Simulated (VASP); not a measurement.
# KZrTe3 (Pm-3m) in VASP: further runs, part 2 of 2

VASP 6.6.1. The steps go on from the part before.

## Step 4: Single point, PBEsol

This run uses another cell than the first one, of 35.51 Å³/atom.

INCAR reads:

```
SYSTEM = KZrTe3
ALGO     = Normal         ! electronic algorithm
EDIFF    = 1E-6           ! SCF threshold, eV
ENCUT    = 500            ! plane-wave cutoff, eV
GGA      = PS             ! functional
GGA_COMPAT= .FALSE.      
ISIF     = 2              ! what is computed and relaxed
ISMEAR   = -1             ! smearing method
LASPH    = .TRUE.         ! aspherical terms in the spheres
LCHARG   = .FALSE.        ! write CHGCAR
LREAL    = .FALSE.        ! projectors in reciprocal space
LWAVE    = .FALSE.        ! write WAVECAR
NBANDS   = 28             ! bands
NELM     = 120            ! most SCF steps
PREC     = Accurate       ! precision mode
SIGMA    = 0.1            ! smearing width, eV
```

KPOINTS reads:

```
k-points
0
G
  4 4 4
  0 0 0
```

POSCAR reads:

```
KZrTe3
1.0
    5.6206587794      0.0000000000      0.0000000000
    0.0000000000      5.6206587794      0.0000000000
    0.0000000000      0.0000000000      5.6206587794
K Zr Te
1 1 3
Direct
    0.0000000000      0.0000000000      0.0000000000
    0.5000000000      0.5000000000      0.5000000000
    0.5000000000      0.5000000000      0.0000000000
    0.0000000000      0.5000000000      0.5000000000
    0.5000000000      0.0000000000      0.5000000000
```

Potentials or basis: VASP PAW PBE potentials, release 64 (K_sv, Zr_sv, Te).

Run with:

```bash
$ cat potpaw_PBE.64/K_sv/POTCAR potpaw_PBE.64/Zr_sv/POTCAR potpaw_PBE.64/Te/POTCAR > POTCAR
$ mpirun -np 1 vasp_std > vasp.out
```

OUTCAR:

```text
SYSTEM = KZrTe3
   EDIFF = 1E-6
   ENCUT = 500
   GGA = PS
   ISIF = 2
   ISMEAR = -1
   LASPH = .TRUE.
   LREAL = .FALSE.
   NELM = 120
   PREC = Accurate

 ion  position               nearest neighbor table
   1  0.000  0.000  0.000-
   2  0.500  0.500  0.500-   3 2.81   4 2.81   5 2.81   3 2.81   5 2.81   4 2.81
   3  0.500  0.500  0.000-   2 2.81   2 2.81
   4  0.000  0.500  0.500-   2 2.81   2 2.81
   5  0.500  0.000  0.500-   2 2.81   2 2.81

  LATTYP: Found a simple cubic cell.
[... 494 lines left out ...]
  --------------------------------------------------------------------------------------
  -------------------------------------------------------------------------------------
  Total        0.0723686      0.0723686      0.0723686      0.0000000     -0.0000000      0.0000000
  in kB        0.6529784      0.6529784      0.6529784      0.0000000     -0.0000000      0.0000000
  external PRESSURE =       0.6529784 kB  Pullay stress =       0.0000000 kB

 VOLUME and BASIS-vectors are now :
 -----------------------------------------------------------------------------
  energy-cutoff  :      500.00
  volume of cell :      177.57
      direct lattice vectors                 reciprocal lattice vectors
     5.620658779  0.000000000  0.000000000     0.177915088  0.000000000  0.000000000
     0.000000000  5.620658779  0.000000000     0.000000000  0.177915088  0.000000000
     0.000000000  0.000000000  5.620658779     0.000000000  0.000000000  0.177915088

 POSITION                                       TOTAL-FORCE (eV/Angst)
 -----------------------------------------------------------------------------------
      0.00000      0.00000      0.00000         0.000000      0.000000      0.000000
      2.81033      2.81033      2.81033         0.000000      0.000000      0.000000
      2.81033      2.81033      0.00000         0.000000      0.000000      0.000000
      0.00000      2.81033      2.81033         0.000000      0.000000      0.000000
      2.81033      0.00000      2.81033         0.000000      0.000000      0.000000
 -----------------------------------------------------------------------------------
    total drift:                                0.000000     -0.000000     -0.000000

  FREE ENERGIE OF THE ION-ELECTRON SYSTEM (eV)
  ---------------------------------------------------
  free  energy   TOTEN  =       -24.2495559119 eV

  energy  without entropy=      -24.1004346174  energy(sigma->0) =      -24.17499526
```

OSZICAR:

```text
N       E                     dE             d eps       ncg     rms          rms(c)
DAV:   1     0.267526977824E+03    0.26753E+03   -0.16070E+04   560   0.115E+03
DAV:   2    -0.372174045523E+01   -0.27125E+03   -0.26572E+03   680   0.284E+02
DAV:   3    -0.243370406507E+02   -0.20615E+02   -0.20390E+02   956   0.668E+01
DAV:   4    -0.254600194956E+02   -0.11230E+01   -0.11182E+01   788   0.128E+01
DAV:   5    -0.255242656609E+02   -0.64246E-01   -0.64241E-01   844   0.214E+00    0.132E+01
DAV:   6    -0.243496434265E+02    0.11746E+01   -0.34630E+00   600   0.803E+00    0.572E+00
DAV:   7    -0.242791002650E+02    0.70543E-01   -0.39402E-01   728   0.264E+00    0.310E+00
DAV:   8    -0.242516475965E+02    0.27453E-01   -0.11616E-01   712   0.152E+00    0.656E-01
DAV:   9    -0.242502647173E+02    0.13829E-02   -0.22708E-02   628   0.790E-01    0.213E-01
DAV:  10    -0.242496343106E+02    0.63041E-03   -0.58860E-03   668   0.362E-01    0.791E-02
DAV:  11    -0.242495538122E+02    0.80498E-04   -0.71631E-04   756   0.115E-01    0.366E-02
DAV:  12    -0.242495614505E+02   -0.76384E-05   -0.13575E-04   816   0.441E-02    0.201E-02
DAV:  13    -0.242495571932E+02    0.42574E-05   -0.44849E-05   624   0.305E-02    0.759E-03
DAV:  14    -0.242495557803E+02    0.14129E-05   -0.45284E-06   596   0.977E-03    0.145E-03
DAV:  15    -0.242495559119E+02   -0.13165E-06   -0.54340E-07   360   0.355E-03
   1 F= -.24249556E+02 E0= -.24174995E+02  d E =-.149121E+00
```

It used 66 s of CPU time on 1 thread of Intel Xeon 8481C, with other jobs on the host.

What came out:

| Property | Result |
| --- | --- |
| Free energy | -24.2496 eV |
| Pressure | 0.1 GPa |
| Band gap on the k mesh | zero (an odd number of electrons rules out a gap without spin polarisation) |

Caveat: the PAW data sets were made with another functional, which shifts forces and pressure a little; spin-orbit coupling is left out, which moves the levels of the heavy elements; an odd number of electrons without spin polarisation forces a metal; a magnetic or distorted state may lie lower.

## Step 5: Overview

| cell | k mesh | gap on the mesh (eV) | pressure (GPa) |
| --- | --- | --- | --- |
| a = 5.639 Å, 5 atoms | 3 × 3 × 3 | none | -0.1 |
| a = 5.621 Å, 5 atoms | 3 × 3 × 3 | none | 0.4 |
| a = 5.621 Å, 5 atoms | 4 × 4 × 4 | none | 0.1 |

Alike in all rows: task single point; level PBEsol; potentials or basis VASP PAW PBE potentials, release 64 (K_sv, Zr_sv, Te); no spin polarisation; cutoff (eV) 500; smearing fermi-dirac 0.1 eV.

Caveats: some runs use coarse meshes; the PAW data sets were made with another functional, which shifts forces and pressure a little; spin-orbit coupling is left out, which moves the levels of the heavy elements; an odd number of electrons without spin polarisation forces a metal; a magnetic or distorted state may lie lower.

Absolute energies hang on the potentials; compare differences alone.
